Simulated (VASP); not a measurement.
FeGe (space group P6/mmm): computed properties

The numbers are results of r2SCAN meta-GGA, VASP's PBE PAW potentials (set 64) (plane waves; VASP), not measurements.

```yaml
space_group: P6/mmm (191)
cell: a = b = 4.9904 Å, c = 4.1021 Å, α = β = 90.00°, γ = 120.00°
volume_per_atom: 14.75 Å³/atom
band gap (over mesh and band path): none (metal, semimetal or under 0.01 eV)
cell_moment: 6.73 μB
density: 7.23 g/cm³
```

```cif
data_Fe3Ge3
_chemical_formula_sum 'Fe3 Ge3'
_space_group_name_H-M_alt 'P6/mmm'
_space_group_IT_number 191
_space_group_name_Hall '-P 6 2'
_cell_length_a 4.99044
_cell_length_b 4.99044
_cell_length_c 4.10213
_cell_angle_alpha 90.000
_cell_angle_beta 90.000
_cell_angle_gamma 120.000
loop_
_atom_site_label
_atom_site_type_symbol
_atom_site_symmetry_multiplicity
_atom_site_Wyckoff_symbol
_atom_site_fract_x
_atom_site_fract_y
_atom_site_fract_z
_atom_site_occupancy
Fe1 Fe 3 f 0.00000 0.50000 0.00000 1
Ge1 Ge 1 a 0.00000 0.00000 0.00000 1
Ge2 Ge 2 d 0.33333 0.66667 0.50000 1
```

The run is ferromagnetic, with all Fe moments parallel. Hexagonal FeGe is in fact an antiferromagnet whose ferromagnetic Fe layers alternate along c; that order needs a cell doubled along c and wasn't run here, so the cell moment isn't that of the ground state.

The structure comes from a computed database's FeGe entry (P6/mmm); how it stands against other phases isn't given here. It was relaxed first. Symmetry was kept, so distortions that lower it aren't found.
